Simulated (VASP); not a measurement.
# HgPd2I4 (a cell with a defect) in VASP: a series of runs

Runs on HgPd2I4 (a cell with a defect). Level: PBE. Tasks: single point, molecular dynamics.

All numbers are computed with VASP 6.6.1; they aren't measurements. Logs are shortened: lines on timing, memory, paths and dates and some standing lists are left out, and cuts for length are marked.

### Step 1. The crystal as given

The cell holds a defect, 7 atoms: a = 6.103 Å, b = 6.110 Å, c = 7.597 Å, α = 66.64°, β = 66.30°, γ = 90.93°.

The cell was built by a generator and needn't be a form met in nature.

### Step 2. Single point, PBE

Input file INCAR:

```
SYSTEM = HgPd2I4
PREC = Accurate ; ENCUT = 520
EDIFF = 1E-6 ; ISMEAR = -1
SIGMA = 0.05 ; LREAL = .FALSE.
LASPH = .TRUE. ; NELM = 100
ALGO = Fast ; ISIF = 2
LWAVE = .FALSE. ; LCHARG = .TRUE.
GGA = PE ; LELF = .TRUE.
LVHAR = .TRUE. ; NBANDS = 39
```

Input file KPOINTS:

```
regular mesh
0
G
  3 3 3
  0 0 0
```

Input file POSCAR:

```
HgPd2I4
1.0
   -0.0493860000      6.1030260000     -0.0255290000
    6.1102110000     -0.0493860000     -0.0034260000
    3.0338550000      3.0524720000     -6.2598810000
I Pd Hg
4 2 1
Direct
    0.3932577209      0.4207269586      0.7019386012
    0.5936813528      0.0892768996      0.2617738334
    0.1438581307      0.5866421471      0.2640984085
    0.2384976497      0.7361678314      0.5023024052
    0.8650819365      0.8897909024      0.7172952488
    0.7455079503      0.2255015446      0.4994670600
    0.9949760609      0.0456004646      0.0034821794
```

Potentials or basis: VASP PAW PBE potentials, release 64 (I, Pd, Hg).

Launch:

```console
> cat potpaw_PBE.64/I/POTCAR potpaw_PBE.64/Pd/POTCAR potpaw_PBE.64/Hg/POTCAR > POTCAR
> mpirun -np 1 vasp_std > vasp.out
```

OUTCAR:

```text
SYSTEM = HgPd2I4
   PREC = Accurate
   ENCUT = 520
   EDIFF = 1E-6
   ISMEAR = -1
   LREAL = .FALSE.
   LASPH = .TRUE.
   NELM = 100
   ISIF = 2
   GGA = PE

 ion  position               nearest neighbor table
   1  0.393  0.421  0.702-   4 2.41   6 2.70   7 2.75
   2  0.594  0.089  0.262-   4 2.50   7 2.55   6 2.71
   3  0.144  0.587  0.264-   4 2.56   6 2.68   7 3.12
   4  0.238  0.736  0.502-   1 2.41   2 2.50   3 2.56   5 2.65
   5  0.865  0.890  0.717-   6 2.41   4 2.65   7 3.04
   6  0.746  0.226  0.499-   5 2.41   3 2.68   1 2.70   2 2.71
   7  0.995  0.046  0.003-   2 2.55   1 2.75   5 3.04   3 3.12

  LATTYP: Found a triclinic cell.
 ALAT       =    11.5342560253
 B/A-ratio  =     0.5297620866
 C/A-ratio  =     1.0829406102
 COS(alpha) =     0.0010786638
 COS(beta)  =     0.5401353550
 COS(gamma) =     0.7995055965

  Lattice vectors:

 A1 = (  -9.1934520000,   3.0999400000,   6.2377780000)
 A2 = (  -6.1102110000,   0.0493860000,   0.0034260000)
 A3 = (  -0.0068850000,  -0.0513040000,  12.4908070000)

Analysis of symmetry for initial positions (statically):
=====================================================================
 Subroutine PRICEL returns:
 Original cell was already a primitive cell.

 Routine SETGRP: Setting up the symmetry group for a
 triclinic supercell.

 Subroutine GETGRP returns: Found  1 space group operations
 (whereof  1 operations were pure point group operations)
 out of a pool of  2 trial point group operations.

The static configuration has the point symmetry C_1 .

Analysis of symmetry for dynamics (positions and initial velocities):
=====================================================================
 Subroutine PRICEL returns:
 Original cell was already a primitive cell.

 Routine SETGRP: Setting up the symmetry group for a
 triclinic supercell.

 Subroutine GETGRP returns: Found  1 space group operations
 (whereof  1 operations were pure point group operations)
 out of a pool of  2 trial point group operations.

The dynamic configuration has the point symmetry C_1 .

 Subroutine INISYM returns: Found  1 space group operations
 (whereof  1 operations are pure point group operations),
 and found     1 'primitive' translations

----------------------------------------------------------------------------------------

                                     Primitive cell

  volume of cell :     232.8766

  direct lattice vectors                    reciprocal lattice vectors
    -0.049386000  6.103026000 -0.025529000     0.001372436  0.164201961  0.080734068
     6.110211000 -0.049386000 -0.003426000     0.163718831  0.001660114  0.080155940
     3.033855000  3.052472000 -6.259881000    -0.000095200 -0.000670556 -0.160120564

  length of vectors
     6.103279206  6.110411539  7.596576308     0.182981304  0.182295327  0.160121996

  position of ions in fractional coordinates (direct lattice)
     0.393257721  0.420726959  0.701938601
     0.593681353  0.089276900  0.261773833
     0.143858131  0.586642147  0.264098408
     0.238497650  0.736167831  0.502302405
     0.865081936  0.889790902  0.717295249
     0.745507950  0.225501545  0.499467060
     0.994976061  0.045600465  0.003482179

  ion indices of the primitive-cell ions
   primitive index   ion index
                 1           1
                 2           2
                 3           3
                 4           4
                 5           5
                 6           6
                 7           7

----------------------------------------------------------------------------------------

 KPOINTS: regular mesh

Automatic generation of k-mesh.
 Grid dimensions read from file:
 generate k-points for:    3    3    3

 Generating k-lattice:

  Cartesian coordinates                     Fractional coordinates (reciprocal lattice)
     0.000457479  0.054733987  0.026911356     0.333333333  0.000000000  0.000000000
     0.054572944  0.000553371  0.026718647     0.000000000  0.333333333 -0.000000000
    -0.000031733 -0.000223519 -0.053373521     0.000000000  0.000000000  0.333333333

  Length of vectors
     0.060993768  0.060765109  0.053373999

  Shift w.r.t. Gamma in fractional coordinates (k-lattice)
     0.000000000  0.000000000  0.000000000

 Subroutine IBZKPT returns following result:
 ===========================================

 Found     14 irreducible k-points:

 Following reciprocal coordinates:
            Coordinates               Weight
  0.000000  0.000000  0.000000      1.000000
  0.333333 -0.000000 -0.000000      2.000000
 -0.000000  0.333333  0.000000      2.000000
  0.333333  0.333333  0.000000      2.000000
 -0.333333  0.333333  0.000000      2.000000
 -0.000000  0.000000  0.333333      2.000000
  0.333333 -0.000000  0.333333      2.000000
 -0.333333  0.000000  0.333333      2.000000
 -0.000000  0.333333  0.333333      2.000000
  0.333333  0.333333  0.333333      2.000000
 -0.333333  0.333333  0.333333      2.000000
 -0.000000 -0.333333  0.333333      2.000000
  0.333333 -0.333333  0.333333      2.000000
 -0.333333 -0.333333  0.333333      2.000000
   k-points           NKPTS =     14   k-points in BZ     NKDIM =     14   number of bands    NBANDS=     39
   number of dos      NEDOS =    301   number of ions     NIONS =      7
   total plane-waves  NPLWV = 129024
   dimension x,y,z NGX =    48 NGY =   48 NGZ =   56
   dimension x,y,z NGXF=    96 NGYF=   96 NGZF=  112
   ions per type =               4   2   1
   NGX,Y,Z   is equivalent  to a cutoff of  13.07, 13.06, 12.26 a.u.
   NGXF,Y,Z  is equivalent  to a cutoff of  26.15, 26.12, 24.51 a.u.
 SYSTEM =  HgPd2I4
   PREC   = accura    normal or accurate (medium, high low for compatibility)
   ISTART =      0    job   : 0-new  1-cont  2-samecut
   ICHARG =      2    charge: 1-file 2-atom 10-const
   ISPIN  =      1    spin polarized calculation?
   LNONCOLLINEAR =      F non collinear calculations
   LSORBIT =      F    spin-orbit coupling
   LASPH  =      T    aspherical Exc in radial PAW
   ENCUT  =  520.0 eV  38.22 Ry    6.18 a.u.  11.35 11.36 14.12*2*pi/ulx,y,z
   NELM   =    100;   NELMIN=  2; NELMDL= -5     # of ELM steps
   EDIFF  = 0.1E-05   stopping-criterion for ELM
   LREAL  =      F    real-space projection
   EDIFFG = 0.1E-04   stopping-criterion for IOM
   NSW    =      0    number of steps for IOM
   IBRION =     -1    ionic relax: 0-MD 1-quasi-New 2-CG
   NFREE  =      0    steps in history (QN), initial steepest desc. (CG)
   ISIF   =      2    stress and relaxation
   ISYM   =      2    0-nonsym 1-usesym 2-fastsym
   POTIM  = 0.5000    time-step for ionic-motion
   TEBEG  =    0.0;   TEEND  =   0.0 temperature during run
   PSTRESS=    0.0 pullay stress
   NELECT =      60.0000    total number of electrons
   NUPDOWN=      -1.0000    fix difference up-down
   EMIN   =  10.00;   EMAX   =-10.00  energy-range for DOS
   EFERMI =   0.00;   METHOD = LEGACY
   ISMEAR =    -1;   SIGMA  =   0.05  broadening in eV -4-tet -1-fermi 0-gaus
   EFERMI_NEDOS =   21; number of points for ismear=-14 and -15
   IALGO  =     68    algorithm
   IMIX   =      4    mixing-type and parameters
     AMIX     =   0.40;   BMIX     =  1.00
     AMIX_MAG =   1.60;   BMIX_MAG =  1.00
  volume/ion in A,a.u.               =      33.27       224.50
  Fermi-wavevector in a.u.,A,eV,Ry     =   1.041717  1.968561 14.764706  1.085175
  Thomas-Fermi vector in A             =   2.176351
   LORBIT       =      0    0 simple, 1 ext, 2 COOP (PROOUT), +10 PAW based schemes
   GGA     = PE    functional components
   LHFCALC =     F    Hartree Fock is set to
   AEXX    =    0.0000 exact exchange contribution
   IVDW    =     0    specifies the selected vdW correction
   LEPSILON=     F    determine dielectric tensor
   LRPA    =     F    only Hartree local field effects (RPA)
 non-spin polarized calculation
 RMM-DIIS sequential band-by-band and
  energy-cutoff  :      520.00
  volume of cell :      232.88
 maximum number of plane-waves:      6283
 NGX is ok and might be reduce to    48
   NGX = 23   NGY = 23   NGZ = 29

 number of electron      60.0000001 magnetization

 Free energy of the ion-electron system (eV)
  ---------------------------------------------------
  ext. energy  EPLUGINS =         0.00000000
  ---------------------------------------------------
  free energy    TOTEN  =        -7.49817251 eV

  energy without entropy =       -7.44835049  energy(sigma->0) =       -7.47326150

 E-fermi :   4.6470     XC(G=0):  -8.6981

 val. band max:        4.6320945213   @ k =  -0.0000   0.3333   0.3333
 cond. band min:       4.6813804543   @ k =   0.3333   0.3333   0.3333
 fundamental gap:      0.0492859330
 Fermi energy:         4.6469724425

 k-point     1 :       0.0000    0.0000    0.0000
  band No.  band energies     occupation
      1     -13.1349      2.00000
      2     -10.2807      2.00000
      3      -9.7270      2.00000
      4      -8.2455      2.00000
      5      -3.5872      2.00000
      6      -3.2872      2.00000
[... 31 lines left out ...]
     38       9.2608      0.00000
     39       9.7879      0.00000

 k-point     2 :       0.3333   -0.0000   -0.0000
  band No.  band energies     occupation
      1     -13.1069      2.00000
      2     -10.3420      2.00000
      3      -9.7996      2.00000
      4      -8.1077      2.00000
      5      -3.7497      2.00000
      6      -3.2905      2.00000
[... 31 lines left out ...]
     38       9.3072      0.00000
     39       9.8075      0.00000

 k-point     3 :      -0.0000    0.3333    0.0000
  band No.  band energies     occupation
      1     -13.1012      2.00000
      2     -10.4076      2.00000
      3      -9.7519      2.00000
      4      -8.0854      2.00000
      5      -3.7178      2.00000
      6      -3.2662      2.00000
[... 412 lines left out ...]
 k-point    13 :       0.3333   -0.3333    0.3333
  band No.  band energies     occupation
      1     -13.0855      2.00000
      2     -10.4023      2.00000
      3      -9.8155      2.00000
      4      -8.0439      2.00000
      5      -3.7344      2.00000
      6      -3.2989      2.00000
[... 31 lines left out ...]
     38       9.3157      0.00000
     39       9.6015      0.00000

 k-point    14 :      -0.3333   -0.3333    0.3333
  band No.  band energies     occupation
      1     -13.0922      2.00000
      2     -10.3344      2.00000
      3      -9.8635      2.00000
      4      -8.0719      2.00000
      5      -3.6464      2.00000
      6      -3.2979      2.00000
[... 31 lines left out ...]
     38       9.0869      0.00000
     39       9.5158      0.00000

------------------------ aborting loop because EDIFF is reached ----------------------------------------

  FORCE on cell =-STRESS in cart. coord.  units (eV):
  Direction    XX          YY          ZZ          XY          YZ          ZX
  --------------------------------------------------------------------------------------
  -------------------------------------------------------------------------------------
  Total       21.2602292     23.7218026     22.7822182      1.1506168     -1.3385684      9.6561669
  in kB      146.2691079    163.2045859    156.7403013      7.9161747     -9.2092707     66.4338518
  external PRESSURE =     155.4046650 kB  Pullay stress =       0.0000000 kB

 VOLUME and BASIS-vectors are now :
 -----------------------------------------------------------------------------
  energy-cutoff  :      520.00
  volume of cell :      232.88
      direct lattice vectors                 reciprocal lattice vectors
    -0.049386000  6.103026000 -0.025529000     0.001372436  0.164201961  0.080734068
     6.110211000 -0.049386000 -0.003426000     0.163718831  0.001660114  0.080155940
     3.033855000  3.052472000 -6.259881000    -0.000095200 -0.000670556 -0.160120564

 POSITION                                       TOTAL-FORCE (eV/Angst)
 -----------------------------------------------------------------------------------
      4.68089      4.52193     -4.40553        -3.821109      6.045823     -3.419562
      1.31037      4.41790     -1.65413         5.337334      2.277156      2.101199
      4.37864      1.65515     -1.65891        -3.683636     -2.773621      3.068310
      6.01027      2.95246     -3.15296         4.442127     -6.728703     -3.549971
      7.57026      7.42520     -4.51532        -1.128396      1.798695     -0.989011
      2.85636      6.06333     -3.14641         1.101488     -1.209078      1.157057
      0.24006      6.08074     -0.04735        -2.247809      0.589729      1.631978
 -----------------------------------------------------------------------------------
    total drift:                               -0.000138      0.000242     -0.000051

  FREE ENERGIE OF THE ION-ELECTRON SYSTEM (eV)
  ---------------------------------------------------
  free  energy   TOTEN  =        -7.4981725145 eV

  energy  without entropy=       -7.4483504909  energy(sigma->0) =       -7.47326150
```

Run time: 98 s. Hardware: 1 thread of Intel Xeon 6975P-C (Granite Rapids), shared host; peak memory 0.4 GiB.

What came out:

- Free energy: -7.4982 eV
- Pressure: 15.5 GPa
- Largest force: 8.810 eV/Å
- Band gap on the k mesh: none (metal or under the smearing width)

Forces in eV/Å, atoms in the order of the input:
```
I   -3.821  6.046 -3.420
I    5.337  2.277  2.101
I   -3.684 -2.774  3.068
I    4.442 -6.729 -3.550
Pd  -1.128  1.799 -0.989
Pd   1.101 -1.209  1.157
Hg  -2.248  0.590  1.632
```

Caveat: the k mesh is coarse (spacing up to 0.38 Å⁻¹), so the values aren't converged; so large a pressure means that the cell lies far from this level's equilibrium, or that cutoff or potentials fall short. The run has no spin-orbit coupling, so splittings on Hg, I are missing.

### Step 3. Single point, PBE

Input file INCAR:

```
ALGO = Fast
EDIFF = 1E-6
ENCUT = 520
GGA = PE
ISIF = 2
ISMEAR = -1
LASPH = T
LCHARG = F
LREAL = F
LWAVE = F
NBANDS = 39
NELM = 100
PREC = Accurate
SIGMA = 0.05
```

Input file KPOINTS:

```
k-points
0
Gamma
  3 3 3
```

Input file POSCAR:

```
HgPd2I4
1.0
   -0.0493860000      6.1030260000     -0.0255290000
    6.1102110000     -0.0493860000     -0.0034260000
    3.0338550000      3.0524720000     -6.2598810000
I Pd Hg
4 2 1
Direct
    0.4011867625      0.4124967629      0.7044943649
    0.5983788634      0.1014077589      0.2592591717
    0.1407378789      0.5822102429      0.2614304410
    0.2272764312      0.7401253545      0.5070994465
    0.8685767189      0.8860231915      0.7237451622
    0.7411538785      0.2296747022      0.4952243049
    0.9965167446      0.0432177696      0.0009381744
```

Potentials or basis: VASP PAW PBE potentials, release 64 (I, Pd, Hg).

Launch:

```console
> cat potpaw_PBE.64/I/POTCAR potpaw_PBE.64/Pd/POTCAR potpaw_PBE.64/Hg/POTCAR > POTCAR
> mpirun -np 1 vasp_std > vasp.out
```

OUTCAR:

```text
EDIFF = 1E-6
   ENCUT = 520
   GGA = PE
   ISIF = 2
   ISMEAR = -1
   LASPH = T
   LREAL = F
   NELM = 100
   PREC = Accurate

 ion  position               nearest neighbor table
   1  0.401  0.412  0.704-   4 2.52   6 2.63   7 2.75
   2  0.598  0.101  0.259-   7 2.57   4 2.58   6 2.63
   3  0.141  0.582  0.261-   4 2.63   6 2.66   7 3.11
   4  0.227  0.740  0.507-   1 2.52   5 2.57   2 2.58   3 2.63
   5  0.869  0.886  0.724-   6 2.50   4 2.57   7 2.98
   6  0.741  0.230  0.495-   5 2.50   1 2.63   2 2.63   3 2.66
   7  0.997  0.043  0.001-   2 2.57   1 2.75   5 2.98   3 3.11

  LATTYP: Found a triclinic cell.
 ALAT       =    11.5342560253
 B/A-ratio  =     0.5297620866
 C/A-ratio  =     1.0829406102
 COS(alpha) =     0.0010786638
 COS(beta)  =     0.5401353550
 COS(gamma) =     0.7995055965

  Lattice vectors:

 A1 = (  -9.1934520000,   3.0999400000,   6.2377780000)
 A2 = (  -6.1102110000,   0.0493860000,   0.0034260000)
[... 176 lines left out ...]

 E-fermi :   4.5234     XC(G=0):  -8.7132

 val. band max:        4.5216110434   @ k =   0.3333  -0.0000  -0.0000
 cond. band min:       4.5298370474   @ k =   0.3333   0.3333   0.3333
 fundamental gap:      0.0082260040
 Fermi energy:         4.5233613350

 k-point     1 :       0.0000    0.0000    0.0000
  band No.  band energies     occupation
      1     -12.4601      2.00000
      2      -9.9888      2.00000
      3      -9.5691      2.00000
      4      -8.3547      2.00000
      5      -3.4047      2.00000
      6      -3.1616      2.00000
[... 577 lines left out ...]
     38       9.1719      0.00000
     39       9.6017      0.00000

------------------------ aborting loop because EDIFF is reached ----------------------------------------

  FORCE on cell =-STRESS in cart. coord.  units (eV):
  Direction    XX          YY          ZZ          XY          YZ          ZX
  --------------------------------------------------------------------------------------
  -------------------------------------------------------------------------------------
  Total       17.7887701     19.7832356     17.9528959      1.5282730      0.4786544      6.1943424
  in kB      122.3856766    136.1074798    123.5148520     10.5144269      3.2931138     42.6167063
  external PRESSURE =     127.3360028 kB  Pullay stress =       0.0000000 kB

 VOLUME and BASIS-vectors are now :
 -----------------------------------------------------------------------------
  energy-cutoff  :      520.00
  volume of cell :      232.88
      direct lattice vectors                 reciprocal lattice vectors
    -0.049386000  6.103026000 -0.025529000     0.001372436  0.164201961  0.080734068
     6.110211000 -0.049386000 -0.003426000     0.163718831  0.001660114  0.080155940
     3.033855000  3.052472000 -6.259881000    -0.000095200 -0.000670556 -0.160120564

 POSITION                                       TOTAL-FORCE (eV/Angst)
 -----------------------------------------------------------------------------------
      4.63796      4.57853     -4.42171        -2.667062      4.591362     -2.354361
      1.37663      4.43829     -1.63855         4.117870      1.716963      1.673230
      4.34362      1.62818     -1.64211        -2.949979     -2.015922      2.566872
      6.04956      2.89843     -3.18272         3.492480     -5.236172     -3.345065
      7.56663      7.46640     -4.55577        -0.500296      1.136845     -0.566541
      2.86920      6.02360     -3.11975         0.549971     -0.506350      0.627803
      0.21770      6.08250     -0.03146        -2.042984      0.313275      1.398061
 -----------------------------------------------------------------------------------
    total drift:                                0.000087      0.000272     -0.000001

  FREE ENERGIE OF THE ION-ELECTRON SYSTEM (eV)
  ---------------------------------------------------
  free  energy   TOTEN  =        -9.4038187602 eV

  energy  without entropy=       -9.3492394482  energy(sigma->0) =       -9.37652910
```

stdout:

```text
POSCAR found type information on POSCAR I PdHg
 POSCAR found :  3 types and       7 ions
 scaLAPACK will be used
 LDA part: xc-table for (Slater+PW92), standard interpolation
 POSCAR, INCAR and KPOINTS ok, starting setup
 FFT: planning ... GRIDC
 FFT: planning ... GRID_SOFT
 FFT: planning ... GRID
 WAVECAR not read
 entering main loop
```

Run time: 92 s. Hardware: 1 thread of Intel Xeon 6975P-C (Granite Rapids), shared host; peak memory 0.39 GiB.

Results:

| Quantity | Value |
| --- | --- |
| Free energy | -9.4038 eV |
| Pressure | 12.7 GPa |
| Largest force | 7.128 eV/Å |
| Band gap on the k mesh | none (metal or under the smearing width) |

Forces in eV/Å, atoms in the order of the input:
```
I   -2.667  4.591 -2.354
I    4.118  1.717  1.673
I   -2.950 -2.016  2.567
I    3.492 -5.236 -3.345
Pd  -0.500  1.137 -0.567
Pd   0.550 -0.506  0.628
Hg  -2.043  0.313  1.398
```

Caveat: the k mesh is coarse (spacing up to 0.38 Å⁻¹), so the values aren't converged.

[end of part 1 of 2]
